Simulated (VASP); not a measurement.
Calculation: r2SCAN+rVV10, VASP's PBE PAW potentials (set 64) (plane waves; VASP).

VASP input:

File POSCAR:
```
TiN
1
    0.0000000000     2.1200000000     2.1200000000
    2.1200000000     0.0000000000     2.1200000000
    2.1200000000     2.1200000000     0.0000000000
Ti N
1 1
Direct
  0.0000000000   0.0000000000   0.0000000000
  0.5000000000   0.5000000000   0.5000000000
```

### INCAR
```
! general
SYSTEM   = TiN
PREC     = Accurate
ENCUT    = 520
LREAL    = .FALSE.
LASPH    = .TRUE.

! electronic loop
EDIFF    = 1E-6
NELM     = 100
ALGO     = Normal   ! blocked Davidson
LMAXMIX  = 4
LMIXTAU  = .TRUE.

! smearing
ISMEAR   = 1
SIGMA    = 0.1   ! width (eV)

! functional
METAGGA  = R2SCAN
LUSE_VDW = .TRUE.
BPARAM   = 11.95
CPARAM   = 0.0093

! ions
IBRION   = 2   ! conjugate gradients
NSW      = 60   ! most ionic steps
ISIF     = 3   ! ions, shape and volume
EDIFFG   = -0.01   ! ionic stop

! output
LWAVE    = .FALSE.
LCHARG   = .FALSE.
```

**KPOINTS**
```
Automatic mesh
0
Gamma
13 13 13
0 0 0
```

POTCAR, in this order: Ti_sv N (PBE.64 set). Program: vasp_std.

Output of the run:

### OUTCAR
```
 ion  position               nearest neighbor table
   1  0.000  0.000  0.000-   2 2.12   2 2.12   2 2.12   2 2.12   2 2.12   2 2.12
   2  0.500  0.500  0.500-   1 2.12   1 2.12   1 2.12   1 2.12   1 2.12   1 2.12
  LATTYP: Found a face centered cubic cell.
 ALAT       =     4.2400000000
 Subroutine PRICEL returns:
 Original cell was already a primitive cell.
 Subroutine GETGRP returns: Found 48 space group operations
The static configuration has the point symmetry O_h .
The dynamic configuration has the point symmetry O_h .
 Subroutine INISYM returns: Found 48 space group operations
 Subroutine IBZKPT returns following result:
 Found     84 irreducible k-points:

 Following reciprocal coordinates:
            Coordinates               Weight
  0.000000  0.000000  0.000000      1.000000
  0.076923  0.000000  0.000000      8.000000
  0.153846  0.000000  0.000000      8.000000
  0.230769  0.000000  0.000000      8.000000
  0.307692  0.000000  0.000000      8.000000
  0.384615  0.000000  0.000000      8.000000
  0.461538  0.000000  0.000000      8.000000
  0.076923  0.076923  0.000000      6.000000
  0.153846  0.076923  0.000000     24.000000
...
```

OSZICAR:
```
       N       E                     dE             d eps       ncg     rms          rms(c)
DAV:   1     0.138522245159E+03    0.13852E+03   -0.92306E+03  2016   0.174E+03
DAV:   2    -0.218034043900E+02   -0.16033E+03   -0.15425E+03  2152   0.433E+02
DAV:   3    -0.348264091912E+02   -0.13023E+02   -0.12684E+02  2492   0.120E+02
DAV:   4    -0.355340343408E+02   -0.70763E+00   -0.70509E+00  2824   0.262E+01
DAV:   5    -0.355569135095E+02   -0.22879E-01   -0.22875E-01  2640   0.406E+00    0.194E+01
DAV:   6    -0.250781816242E+02    0.10479E+02   -0.26853E+01  2664   0.862E+01    0.452E+00
DAV:   7    -0.257262964036E+02   -0.64811E+00   -0.23946E+00  2396   0.211E+01    0.435E+00
DAV:   8    -0.256728802475E+02    0.53416E-01   -0.24052E-01  2276   0.632E+00    0.219E+00
DAV:   9    -0.256716012729E+02    0.12790E-02   -0.11069E-01  2464   0.358E+00    0.692E-01
DAV:  10    -0.256783881311E+02   -0.67869E-02   -0.62983E-02  2040   0.287E+00    0.317E-01
DAV:  11    -0.256906874147E+02   -0.12299E-01   -0.20691E-02  2100   0.175E+00    0.150E-01
DAV:  12    -0.256919869362E+02   -0.12995E-02   -0.76419E-03  3060   0.748E-01    0.124E-01
DAV:  13    -0.256917623473E+02    0.22459E-03   -0.21047E-04  2164   0.161E-01    0.911E-02
DAV:  14    -0.256917296646E+02    0.32683E-04   -0.25671E-04  2204   0.177E-01    0.332E-02
DAV:  15    -0.256916985061E+02    0.31158E-04   -0.30290E-05  2684   0.598E-02    0.104E-02
DAV:  16    -0.256917034251E+02   -0.49190E-05   -0.80627E-06  2544   0.243E-02    0.441E-03
DAV:  17    -0.256916967395E+02    0.66856E-05   -0.81801E-07  1076   0.151E-02    0.292E-03
DAV:  18    -0.256916980829E+02   -0.13434E-05   -0.64284E-07  1020   0.118E-02    0.114E-03
DAV:  19    -0.256916961268E+02    0.19561E-05   -0.20592E-07  1032   0.693E-03    0.672E-04
DAV:  20    -0.256916962403E+02   -0.11354E-06   -0.49249E-08  1016   0.261E-03
   1 F= -.25691696E+02 E0= -.25691478E+02  d E =-.256917E+02
       N       E                     dE             d eps       ncg     rms          rms(c)
DAV:   1    -0.257209970229E+02   -0.29301E-01   -0.82136E-01  2024   0.153E+01    0.168E+00
DAV:   2    -0.256915640241E+02    0.29433E-01   -0.97004E-02  2032   0.542E+00    0.459E-01
DAV:   3    -0.256898210987E+02    0.17429E-02   -0.16578E-02  2336   0.124E+00    0.787E-02
DAV:   4    -0.256902427498E+02   -0.42165E-03   -0.23128E-03  2068   0.662E-01    0.779E-02
DAV:   5    -0.256904644917E+02   -0.22174E-03   -0.10817E-03  3044   0.254E-01    0.796E-02
DAV:   6    -0.256907792460E+02   -0.31475E-03   -0.47727E-04  3236   0.168E-01    0.587E-02
DAV:   7    -0.256908956566E+02   -0.11641E-03   -0.17572E-04  2440   0.111E-01    0.408E-02
DAV:   8    -0.256908814271E+02    0.14229E-04   -0.19196E-05  2104   0.674E-02    0.311E-02
DAV:   9    -0.256908952473E+02   -0.13820E-04   -0.95221E-06  2112   0.432E-02    0.102E-02
DAV:  10    -0.256908983329E+02   -0.30856E-05   -0.15291E-06  1320   0.163E-02    0.659E-03
DAV:  11    -0.256908984752E+02   -0.14227E-06   -0.53467E-07  1008   0.964E-03
   2 F= -.25690898E+02 E0= -.25690670E+02  d E =0.797765E-03
       N       E                     dE             d eps       ncg     rms          rms(c)
DAV:   1    -0.257035538361E+02   -0.12656E-01   -0.30831E-01  2024   0.950E+00    0.103E+00
DAV:   2    -0.256925390525E+02    0.11015E-01   -0.38324E-02  2032   0.337E+00    0.281E-01
DAV:   3    -0.256919549811E+02    0.58407E-03   -0.62862E-03  2288   0.765E-01    0.541E-02
DAV:   4    -0.256919871044E+02   -0.32123E-04   -0.93172E-04  2084   0.427E-01    0.467E-02
DAV:   5    -0.256921302678E+02   -0.14316E-03   -0.46827E-04  3032   0.166E-01    0.499E-02
DAV:   6    -0.256922462941E+02   -0.11603E-03   -0.13707E-04  3248   0.894E-02    0.378E-02
DAV:   7    -0.256922604824E+02   -0.14188E-04   -0.64089E-05  2460   0.657E-02    0.249E-02
DAV:   8    -0.256922539073E+02    0.65752E-05   -0.74726E-06  2072   0.413E-02    0.202E-02
DAV:   9    -0.256922485559E+02    0.53514E-05   -0.38929E-06  1892   0.269E-02    0.661E-03
DAV:  10    -0.256922452838E+02    0.32720E-05   -0.72698E-07  1008   0.115E-02    0.389E-03
DAV:  11    -0.256922451828E+02    0.10102E-06   -0.32965E-07  1008   0.684E-03
   3 F= -.25692245E+02 E0= -.25692023E+02  d E =-.548943E-03
```

### OUTCAR
```
------------------------ aborting loop because EDIFF is reached ----------------------------------------
  FORCE on cell =-STRESS in cart. coord.  units (eV):
  Direction    XX          YY          ZZ          XY          YZ          ZX
  --------------------------------------------------------------------------------------
  Total       -0.0002851     -0.0002851     -0.0002851      0.0000000      0.0000000     -0.0000000
  in kB       -0.0241021     -0.0241021     -0.0241021      0.0000000      0.0000000     -0.0000000
  external PRESSURE =      -0.0241021 kB  Pullay stress =       0.0000000 kB
  volume of cell :       18.95
      direct lattice vectors                 reciprocal lattice vectors
    -0.000000000  2.116097021  2.116097021    -0.236284062  0.236284062  0.236284062
     2.116097021  0.000000000  2.116097021     0.236284062 -0.236284062  0.236284062
     2.116097021  2.116097021  0.000000000     0.236284062  0.236284062 -0.236284062
 POSITION                                       TOTAL-FORCE (eV/Angst)
 -----------------------------------------------------------------------------------
     -0.00000      0.00000      0.00000         0.000000     -0.000000     -0.000000
      2.11610      2.11610      2.11610        -0.000000      0.000000      0.000000
 -----------------------------------------------------------------------------------
    total drift:                                0.000000     -0.000000     -0.000000
  FREE ENERGIE OF THE ION-ELECTRON SYSTEM (eV)
  ---------------------------------------------------
  free  energy   TOTEN  =       -25.6922451828 eV

  energy  without entropy=      -25.6915791271  energy(sigma->0) =      -25.69202316

 reached required accuracy - stopping structural energy minimisation
```
(Selected blocks of OUTCAR.)

**CONTCAR**
```
TiN
   1.00000000000000
    -0.0000000000000000    2.1160970208824064    2.1160970208824064
     2.1160970208824064    0.0000000000000000    2.1160970208824064
     2.1160970208824064    2.1160970208824064    0.0000000000000000
  Ti              N
     1     1
Direct
     0.0000000000000000    0.0000000000000000    0.0000000000000000
     0.5000000000000000    0.5000000000000000    0.5000000000000000
```

### OUTCAR
```
 val. band max:       11.7792695650   @ k =  -0.3077   0.4615   0.1538

 cond. band min:      11.8021343697   @ k =  -0.1538   0.1538   0.0000


 Fermi energy:        11.7878996857

 k-point     1 :       0.0000    0.0000    0.0000
  band No.  band energies     occupation
      1     -48.6012      2.00000
      2     -23.5353      2.00000
      3     -23.5353      2.00000
      4     -23.5353      2.00000
      5      -6.5693      2.00000
      6       9.3450      2.00000
      7       9.3450      2.00000
      8       9.3450      2.00000
      9      11.1102      2.00000
     10      11.1102      2.00000
     11      11.1102      2.00000
     12      12.3318     -0.00000

 k-point     2 :       0.0769    0.0000    0.0000
  band No.  band energies     occupation
      1     -48.5954      2.00000
      2     -23.5762      2.00000
      3     -23.5385      2.00000
      4     -23.5384      2.00000
      5      -6.4520      2.00000
      6       8.7175      2.00000
      7       8.8761      2.00000
      8       8.8761      2.00000
      9      11.2751      2.00000
     10      11.2751      2.00000
     11      11.4136      2.00000
     12      12.8387     -0.00000

 k-point     3 :       0.1538    0.0000    0.0000
  band No.  band energies     occupation
      1     -48.5794      2.00000
      2     -23.6882      2.00000
      3     -23.5474      2.00000
      4     -23.5473      2.00000
      5      -6.1179      2.00000
      6       7.4701      2.00000
      7       8.0153      2.00000
      8       8.0153      2.00000
      9      11.6250      2.04346
     10      11.6250      2.04347
     11      11.8726     -0.00211
     12      13.9298      0.00000

 k-point     4 :       0.2308    0.0000    0.0000
  band No.  band energies     occupation
      1     -48.5567      2.00000
      2     -23.8429      2.00000
      3     -23.5598      2.00000
      4     -23.5597      2.00000
      5      -5.6181      2.00000
      6       6.1029      2.00000
...
```

The compound is TiN in the rock salt structure. This run relaxes it. Symmetry was kept, so distortions that lower it aren't found. The electron count is odd and the run is not spin-polarised, which forces a metal.
